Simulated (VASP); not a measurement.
Method: PBE GGA, VASP's PBE PAW potentials (set 64) (plane waves; VASP).

A VASP calculation is set up with these files.

POSCAR:
```
Cu3Au
1.0
  3.7500000000   0.0000000000   0.0000000000
  0.0000000000   3.7500000000   0.0000000000
  0.0000000000   0.0000000000   3.7500000000
Cu Au
3 1
direct
  0.0000000000   0.5000000000   0.5000000000
  0.5000000000   0.0000000000   0.5000000000
  0.5000000000   0.5000000000   0.0000000000
  0.0000000000   0.0000000000   0.0000000000
```

### INCAR
```
! general
SYSTEM  = Cu3Au
PREC    = Accurate
ENCUT   = 400
LREAL   = .FALSE.
LASPH   = .TRUE.

! electronic loop
EDIFF   = 1E-6
NELM    = 100
ALGO    = Normal
LMAXMIX = 6

! smearing
ISMEAR  = 1
SIGMA   = 0.1

! functional
GGA     = PE

! ions
ISIF    = 2

! output
LWAVE   = .FALSE.
LCHARG  = .FALSE.
```

KPOINTS:
```
kpoints
0
G
  7 7 7
```

POTCAR, in this order: Cu Au (PBE.64 set). Program: vasp_std.

What VASP printed:

OSZICAR:
```
       N       E                     dE             d eps       ncg     rms          rms(c)
DAV:   1     0.328399909239E+03    0.32840E+03   -0.17618E+04  1096   0.227E+03
DAV:   2     0.130536709413E+02   -0.31535E+03   -0.30647E+03  1042   0.409E+02
DAV:   3    -0.163158327906E+02   -0.29370E+02   -0.28037E+02  1334   0.162E+02
DAV:   4    -0.172108350866E+02   -0.89500E+00   -0.88590E+00  1450   0.306E+01
DAV:   5    -0.172272401058E+02   -0.16405E-01   -0.16303E-01  1472   0.296E+00    0.156E+01
DAV:   6    -0.157086560690E+02    0.15186E+01   -0.26570E+01  1174   0.116E+02    0.736E+00
DAV:   7    -0.146076028505E+02    0.11011E+01   -0.70129E+00  1270   0.861E+01    0.498E+00
DAV:   8    -0.145980555047E+02    0.95473E-02   -0.48368E-01  1488   0.855E+00    0.331E+00
DAV:   9    -0.146060310676E+02   -0.79756E-02   -0.35164E-01  1620   0.140E+01    0.220E+00
DAV:  10    -0.145691971434E+02    0.36834E-01   -0.17875E-01  1676   0.112E+01    0.197E-01
DAV:  11    -0.145702490279E+02   -0.10519E-02   -0.15503E-02  1546   0.157E+00    0.207E-01
DAV:  12    -0.145701268263E+02    0.12220E-03   -0.33061E-04  1478   0.209E-01    0.870E-02
DAV:  13    -0.145700873942E+02    0.39432E-04   -0.17301E-04  1462   0.135E-01    0.160E-02
DAV:  14    -0.145700871168E+02    0.27740E-06   -0.14567E-05  1148   0.411E-02    0.106E-02
DAV:  15    -0.145700870552E+02    0.61562E-07   -0.32893E-07   580   0.108E-02
   1 F= -.14570087E+02 E0= -.14569239E+02  d E =-.254292E-02
```

File OUTCAR:
```
------------------------ aborting loop because EDIFF is reached ----------------------------------------
  FORCE on cell =-STRESS in cart. coord.  units (eV):
  Direction    XX          YY          ZZ          XY          YZ          ZX
  --------------------------------------------------------------------------------------
  Total        1.1287138      1.1287138      1.1287138     -0.0000000     -0.0000000      0.0000000
  in kB       34.2926144     34.2926144     34.2926144     -0.0000000     -0.0000000      0.0000000
  external PRESSURE =      34.2926144 kB  Pullay stress =       0.0000000 kB
  volume of cell :       52.73
      direct lattice vectors                 reciprocal lattice vectors
     3.750000000  0.000000000  0.000000000     0.266666667  0.000000000  0.000000000
     0.000000000  3.750000000  0.000000000     0.000000000  0.266666667  0.000000000
     0.000000000  0.000000000  3.750000000     0.000000000  0.000000000  0.266666667
  FREE ENERGIE OF THE ION-ELECTRON SYSTEM (eV)
  ---------------------------------------------------
  free  energy   TOTEN  =       -14.5700870552 eV

  energy  without entropy=      -14.5675441375  energy(sigma->0) =      -14.56923942
```
(Selected blocks of OUTCAR.)

The compound is Cu3Au in the L1_2 structure. The cell was not relaxed at this level.
